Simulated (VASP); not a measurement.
# CaMg (Fm-3m) in VASP: a series of runs, part 2 of 2

VASP 6.6.1. The steps go on from the part before.

## Step 3: Single point, r2SCAN

The input, POSCAR:

```
CaMg
1.0
    0.0000000000      3.2935781722      3.2935781722
    3.2935781722      0.0000000000      3.2935781722
    3.2935781722      3.2935781722      0.0000000000
Ca Mg
1 1
Direct
    0.0000000000      0.0000000000      0.0000000000
    0.5000000000      0.5000000000      0.5000000000
```

The input, INCAR.step1:

```
SYSTEM = CaMg
PREC     = Accurate       ! precision mode
ENCUT    = 520            ! plane-wave cutoff, eV
ISMEAR   = 0              ! smearing method
SIGMA    = 0.05           ! smearing width, eV
LREAL    = .False.        ! projectors in reciprocal space
LASPH    = .True.         ! aspherical terms in the spheres
NELM     = 80             ! most SCF steps
NBANDS   = 13             ! bands
GGA      = PE             ! functional
ALGO     = Normal         ! electronic algorithm
EDIFF    = 1E-4           ! SCF threshold, eV
LWAVE    = .True.         ! write WAVECAR
LCHARG   = .False.        ! write CHGCAR
```

The input, INCAR.step2:

```
SYSTEM = CaMg
PREC     = Accurate       ! precision mode
ENCUT    = 520            ! plane-wave cutoff, eV
EDIFF    = 1E-6           ! SCF threshold, eV
ISMEAR   = 0              ! smearing method
SIGMA    = 0.05           ! smearing width, eV
LREAL    = .False.        ! projectors in reciprocal space
LASPH    = .True.         ! aspherical terms in the spheres
NELM     = 80             ! most SCF steps
ALGO     = Normal         ! electronic algorithm
ISIF     = 2              ! what is computed and relaxed
LWAVE    = .False.        ! write WAVECAR
LCHARG   = .False.        ! write CHGCAR
METAGGA  = R2SCAN         ! meta-GGA
LMIXTAU  = .True.       
NBANDS   = 13             ! bands
ISTART   = 1
```

The input, KPOINTS:

```
regular mesh
0
Gamma
  7 7 7
  0 0 0
```

Potentials or basis: VASP PAW PBE potentials, release 64 (Ca_sv, Mg).

The run is started by

```sh
$ cat potpaw_PBE.64/Ca_sv/POTCAR potpaw_PBE.64/Mg/POTCAR > POTCAR
$ cp INCAR.step1 INCAR
$ mpirun -np 1 vasp_std > vasp.out
$ cp INCAR.step2 INCAR
$ mpirun -np 1 vasp_std > vasp.out
```

OUTCAR:

```text
SYSTEM = CaMg
   PREC = Accurate
   ENCUT = 520
   EDIFF = 1E-6
   ISMEAR = 0
   LREAL = .False.
   LASPH = .True.
   NELM = 80
   ISIF = 2
   METAGGA = R2SCAN
   ISTART = 1

 ion  position               nearest neighbor table
   1  0.000  0.000  0.000-   2 3.29   2 3.29   2 3.29   2 3.29   2 3.29   2 3.29
   2  0.500  0.500  0.500-   1 3.29   1 3.29   1 3.29   1 3.29   1 3.29   1 3.29

  LATTYP: Found a face centered cubic cell.
 ALAT       =     6.5871563444

  Lattice vectors:

[... 501 lines left out ...]

  FORCE on cell =-STRESS in cart. coord.  units (eV):
  Direction    XX          YY          ZZ          XY          YZ          ZX
  --------------------------------------------------------------------------------------
  -------------------------------------------------------------------------------------
  Total        0.0212962      0.0212962      0.0212962      0.0000000      0.0000000     -0.0000000
  in kB        0.4775070      0.4775070      0.4775070      0.0000000      0.0000000     -0.0000000
  external PRESSURE =       0.4775070 kB  Pullay stress =       0.0000000 kB

 VOLUME and BASIS-vectors are now :
 -----------------------------------------------------------------------------
  energy-cutoff  :      520.00
  volume of cell :       71.46
      direct lattice vectors                 reciprocal lattice vectors
     0.000000000  3.293578172  3.293578172    -0.151810576  0.151810576  0.151810576
     3.293578172  0.000000000  3.293578172     0.151810576 -0.151810576  0.151810576
     3.293578172  3.293578172  0.000000000     0.151810576  0.151810576 -0.151810576

 POSITION                                       TOTAL-FORCE (eV/Angst)
 -----------------------------------------------------------------------------------
      0.00000      0.00000      0.00000        -0.000000      0.000000     -0.000000
      3.29358      3.29358      3.29358         0.000000     -0.000000      0.000000
 -----------------------------------------------------------------------------------
    total drift:                               -0.000000      0.000000      0.000000

  FREE ENERGIE OF THE ION-ELECTRON SYSTEM (eV)
  ---------------------------------------------------
  free  energy   TOTEN  =       -10.6219428743 eV

  energy  without entropy=      -10.6194328338  energy(sigma->0) =      -10.62068785
```

OUTCAR.step1:

```text
SYSTEM = CaMg
   PREC = Accurate
   ENCUT = 520
   ISMEAR = 0
   LREAL = .False.
   LASPH = .True.
[... 534 lines left out ...]
      0.00000      0.00000      0.00000         0.000000      0.000000      0.000000
      3.29358      3.29358      3.29358        -0.000000     -0.000000     -0.000000
 -----------------------------------------------------------------------------------
    total drift:                               -0.000000      0.000000      0.000000

  FREE ENERGIE OF THE ION-ELECTRON SYSTEM (eV)
  ---------------------------------------------------
  free  energy   TOTEN  =        -2.9558048055 eV

  energy  without entropy=       -2.9518596185  energy(sigma->0) =       -2.95383221
```

Wall time 81 s (1 thread of Intel Xeon 8481C, shared host); peak memory 0.22 GiB.

What came out:

```
Free energy            : -10.6219 eV
Pressure               : 0.0 GPa
Band gap on the k mesh : zero (bands 6 and 7 overlap by 2.87 eV)
```

Caveat: the PAW data sets were made with another functional, which shifts forces and pressure a little.

## Step 4: Single point, r2SCAN

This run uses another cell than the first one, of 36.08 Å³/atom.

The input, POSCAR:

```
CaMg
1.0
    0.0000000000      3.3045203728      3.3045203728
    3.3045203728      0.0000000000      3.3045203728
    3.3045203728      3.3045203728      0.0000000000
Ca Mg
1 1
Direct
    0.0000000000      0.0000000000      0.0000000000
    0.5000000000      0.5000000000      0.5000000000
```

The input, INCAR.step1:

```
PREC = Accurate
ENCUT = 520
ISMEAR = 0
SIGMA = 0.05
LREAL = False
LASPH = True
NELM = 100
NBANDS = 13
GGA = PE
ALGO = Normal
EDIFF = 1E-4
LWAVE = True
LCHARG = False
```

The input, INCAR.step2:

```
PREC = Accurate
ENCUT = 520
EDIFF = 1E-7
ISMEAR = 0
SIGMA = 0.05
LREAL = False
LASPH = True
NELM = 100
ALGO = Normal
ISIF = 2
LWAVE = False
LCHARG = True
METAGGA = R2SCAN
LMIXTAU = True
LELF = True
LVHAR = True
NBANDS = 13
ISTART = 1
```

The input, KPOINTS:

```
regular mesh
0
Gamma
  7 7 7
```

Potentials or basis: VASP PAW PBE potentials, release 64 (Ca_sv, Mg).

The run is started by

```sh
$ cat potpaw_PBE.64/Ca_sv/POTCAR potpaw_PBE.64/Mg/POTCAR > POTCAR
$ cp INCAR.step1 INCAR
$ mpirun -np 1 vasp_std > vasp.out
$ cp INCAR.step2 INCAR
$ mpirun -np 1 vasp_std > vasp.out
```

OUTCAR:

```text
PREC = Accurate
   ENCUT = 520
   EDIFF = 1E-7
   ISMEAR = 0
   LREAL = False
   LASPH = True
   NELM = 100
   ISIF = 2
   METAGGA = R2SCAN
   ISTART = 1

 ion  position               nearest neighbor table
   1  0.000  0.000  0.000-   2 3.30   2 3.30   2 3.30   2 3.30   2 3.30   2 3.30
   2  0.500  0.500  0.500-   1 3.30   1 3.30   1 3.30   1 3.30   1 3.30   1 3.30

  LATTYP: Found a face centered cubic cell.
 ALAT       =     6.6090407456

  Lattice vectors:

[... 501 lines left out ...]

  FORCE on cell =-STRESS in cart. coord.  units (eV):
  Direction    XX          YY          ZZ          XY          YZ          ZX
  --------------------------------------------------------------------------------------
  -------------------------------------------------------------------------------------
  Total       -0.0614499     -0.0614499     -0.0614499      0.0000000     -0.0000000      0.0000000
  in kB       -1.3641960     -1.3641960     -1.3641960      0.0000000     -0.0000000      0.0000000
  external PRESSURE =      -1.3641960 kB  Pullay stress =       0.0000000 kB

 VOLUME and BASIS-vectors are now :
 -----------------------------------------------------------------------------
  energy-cutoff  :      520.00
  volume of cell :       72.17
      direct lattice vectors                 reciprocal lattice vectors
     0.000000000  3.304520373  3.304520373    -0.151307888  0.151307888  0.151307888
     3.304520373  0.000000000  3.304520373     0.151307888 -0.151307888  0.151307888
     3.304520373  3.304520373  0.000000000     0.151307888  0.151307888 -0.151307888

 POSITION                                       TOTAL-FORCE (eV/Angst)
 -----------------------------------------------------------------------------------
      0.00000      0.00000      0.00000         0.000000      0.000000      0.000000
      3.30452      3.30452      3.30452        -0.000000      0.000000     -0.000000
 -----------------------------------------------------------------------------------
    total drift:                               -0.000000      0.000000      0.000000

  FREE ENERGIE OF THE ION-ELECTRON SYSTEM (eV)
  ---------------------------------------------------
  free  energy   TOTEN  =       -10.6218878021 eV

  energy  without entropy=      -10.6193359494  energy(sigma->0) =      -10.62061188
```

OUTCAR.step1:

```text
PREC = Accurate
   ENCUT = 520
   ISMEAR = 0
   LREAL = False
   LASPH = True
[... 534 lines left out ...]
      0.00000      0.00000      0.00000         0.000000      0.000000      0.000000
      3.30452      3.30452      3.30452         0.000000      0.000000      0.000000
 -----------------------------------------------------------------------------------
    total drift:                               -0.000000      0.000000      0.000000

  FREE ENERGIE OF THE ION-ELECTRON SYSTEM (eV)
  ---------------------------------------------------
  free  energy   TOTEN  =        -2.9557673179 eV

  energy  without entropy=       -2.9516045481  energy(sigma->0) =       -2.95368593
```

OSZICAR.step1:

```text
N       E                     dE             d eps       ncg     rms          rms(c)
DAV:   1     0.692009723857E+02    0.69201E+02   -0.53051E+03   520   0.787E+02
DAV:   2    -0.887795782292E+00   -0.70089E+02   -0.69037E+02   605   0.193E+02
DAV:   3    -0.293154285595E+01   -0.20437E+01   -0.20158E+01   866   0.293E+01
DAV:   4    -0.299057976662E+01   -0.59037E-01   -0.59005E-01   608   0.434E+00
DAV:   5    -0.299180998064E+01   -0.12302E-02   -0.12302E-02   772   0.572E-01    0.264E+00
DAV:   6    -0.296314772424E+01    0.28662E-01   -0.39006E-02   610   0.161E+00    0.165E+00
DAV:   7    -0.295713633577E+01    0.60114E-02   -0.48100E-02   667   0.176E+00    0.188E-01
DAV:   8    -0.295576983201E+01    0.13665E-02   -0.45122E-03   600   0.661E-01    0.284E-02
DAV:   9    -0.295576731791E+01    0.25141E-05   -0.36945E-04   745   0.130E-01
   1 F= -.29557673E+01 E0= -.29536859E+01  d E =-.416277E-02
```

Run time: 79 s. Hardware: 1 thread of Intel Xeon 8481C, shared host; peak memory 0.23 GiB.

What came out:

| Item | Value |
| --- | --- |
| Free energy | -10.6219 eV |
| Pressure | -0.1 GPa |
| Band gap on the k mesh | zero (bands 6 and 7 overlap by 2.86 eV) |

Levels at points of the mesh, in eV from the Fermi level:
```csv
k point,band 3,band 4,band 5,band 6,band 7,band 8,band 9,band 10
"(0.00, 0.00, 0.00)",-23.91,-23.91,-5.21,2.10,2.10,2.10,2.65,2.65
```

Caveat: the PAW data sets were made with another functional, which shifts forces and pressure a little.

## Step 5: The runs side by side

```tsv
task	cell	cutoff (eV)	gap on the mesh (eV)	pressure (GPa)
relaxation of cell and atoms	relaxed from a = 4.658 Å, angles 60.0°, 2 atoms	600	none	0.1
single point	a = 4.658 Å, angles 60.0°, 2 atoms	520	none	0.0
single point	a = 4.673 Å, angles 60.0°, 2 atoms	520	none	-0.1
```

Alike in all rows: level r2SCAN; potentials or basis VASP PAW PBE potentials, release 64 (Ca_sv, Mg); no spin polarisation; k mesh 7 × 7 × 7; smearing gaussian 0.05 eV.

Caveats: the PAW data sets were made with another functional, which shifts forces and pressure a little; the relaxation stopped at its first step, so nothing moved (at least some runs).

Total energies depend on the potentials used, so only differences within one code and one set of settings carry meaning.
